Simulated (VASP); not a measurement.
A run of VASP 6.6.1 is set up as follows.

Contents of INCAR:

```
SYSTEM = AlGe6S
PREC     = Accurate       ! precision mode
ENCUT    = 520            ! plane-wave cutoff, eV
EDIFF    = 1E-7           ! SCF threshold, eV
ISMEAR   = 0              ! smearing method
SIGMA    = 0.1            ! smearing width, eV
LREAL    = .False.        ! projectors in reciprocal space
LASPH    = .True.         ! aspherical terms in the spheres
NELM     = 100            ! most SCF steps
ALGO     = Fast           ! electronic algorithm
ISIF     = 2              ! what is computed and relaxed
LWAVE    = .False.        ! write WAVECAR
LCHARG   = .True.         ! write CHGCAR
GGA      = PE             ! functional
LELF     = .True.         ! ELF
LVHAR    = .True.       
NBANDS   = 56             ! bands
```

Contents of KPOINTS:

```
Automatic mesh
0
Gamma
  4 4 4
  0 0 0
```

POSCAR

```
AlGe6S
1.0
    5.3416233438      0.0000000000      0.0000000000
    0.0000000000      5.3416233438      0.0000000000
    0.0000000000      0.0000000000      5.3416233438
Al Ge S
1 6 1
Direct
    0.5000000000      0.5000000000      0.5000000000
    0.0000000000      0.5000000000      0.7594840678
    0.5000000000      0.2405159322      0.0000000000
    0.7594840678      0.0000000000      0.5000000000
    0.0000000000      0.5000000000      0.2405159322
    0.5000000000      0.7594840678      0.0000000000
    0.2405159322      0.0000000000      0.5000000000
    0.0000000000      0.0000000000      0.0000000000
```

Potentials or basis: VASP PAW PBE potentials, release 64 (Al, Ge_d, S).

The run is started by

```bash
$ cat potpaw_PBE.64/Al/POTCAR potpaw_PBE.64/Ge_d/POTCAR potpaw_PBE.64/S/POTCAR > POTCAR
$ mpirun -np 1 vasp_std > vasp.out
```

Problem. Predict the band gap on the k mesh.

Solution. None (metal or under the smearing width).

Problem. What does it give for the pressure?

Solution. -0.1 GPa.

Forces in eV/Å, atoms in the order of the input:
```
Al   0.000  0.000  0.000
Ge   0.000  0.000 -0.003
Ge   0.000  0.003  0.000
Ge  -0.003  0.000  0.000
Ge   0.000  0.000  0.003
Ge   0.000 -0.003  0.000
Ge   0.003  0.000  0.000
S    0.000  0.000  0.000
```

Run time: the PBE single point behind this (8 atoms in its input) took 2.1 min on one MPI rank of Intel Xeon Platinum 8259CL (Skylake/Cascade Lake). The host was shared, so the time is rough.
